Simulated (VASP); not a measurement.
Given:

```
CELL_PARAMETERS angstrom
      4.51223     0.00000     0.00000
      0.00000     6.38125     0.00000
      0.00000     0.00000    28.75429
ATOMIC_POSITIONS crystal
  K  0.00000 0.00000 0.30385
  K  0.50000 0.50000 0.38231
  K  0.00000 0.00000 0.46077
  K  0.50000 0.50000 0.53923
  K  0.00000 0.00000 0.61769
  K  0.50000 0.50000 0.69615
  Cl 0.50000 0.00000 0.38231
  Cl 0.00000 0.50000 0.30385
  Cl 0.50000 0.00000 0.53923
  Cl 0.00000 0.50000 0.46077
  Cl 0.50000 0.00000 0.69615
  Cl 0.00000 0.50000 0.61769
```

Method: PBE GGA, VASP's PBE PAW potentials (set 64) (plane waves; VASP). Run with PREC = Normal, EDIFF = 1E-5, 400 eV cut-off, 5×3×1 Γ-centred mesh, Gaussian smearing of 0.050 eV, potentials K_sv Cl.

### Question
The ions are relaxed. What does this cell relax into?

### Answer

```
CELL_PARAMETERS angstrom
      4.51223     0.00000     0.00000
      0.00000     6.38125     0.00000
      0.00000     0.00000    28.75429
ATOMIC_POSITIONS crystal
  K  0.00000 0.00000 0.30722
  K  0.50000 0.50000 0.37932
  K  0.00000 0.00000 0.46105
  K  0.50000 0.50000 0.53895
  K  0.00000 0.00000 0.62068
  K  0.50000 0.50000 0.69278
  Cl 0.50000 0.00000 0.38014
  Cl 0.00000 0.50000 0.30498
  Cl 0.50000 0.00000 0.53869
  Cl 0.00000 0.50000 0.46131
  Cl 0.50000 0.00000 0.69502
  Cl 0.00000 0.50000 0.61986
```

### Question
How much energy does the relaxation gain?

### Answer
The energy (σ→0) changes by -3.8 meV/atom, in 7 ionic steps.

| step | E(σ→0) (eV) | max force (eV/Å) | pressure (GPa) | volume (Å³) |
|---|---|---|---|---|
| 1 | -39.9070 | 0.203 | -0.21 | 827.94 |
| 2 | -39.9154 | 0.184 | -0.21 | 827.94 |
| 3 | -39.9356 | 0.124 | -0.18 | 827.94 |
| 4 | -39.9507 | 0.061 | -0.12 | 827.94 |
| 5 | -39.9508 | 0.054 | -0.12 | 827.94 |
| 6 | -39.9523 | 0.032 | -0.12 | 827.94 |
| 7 | -39.9529 | 0.022 | -0.11 | 827.94 |

The cell is a thin slab with vacuum, built from KCl (rock salt): (110) face.
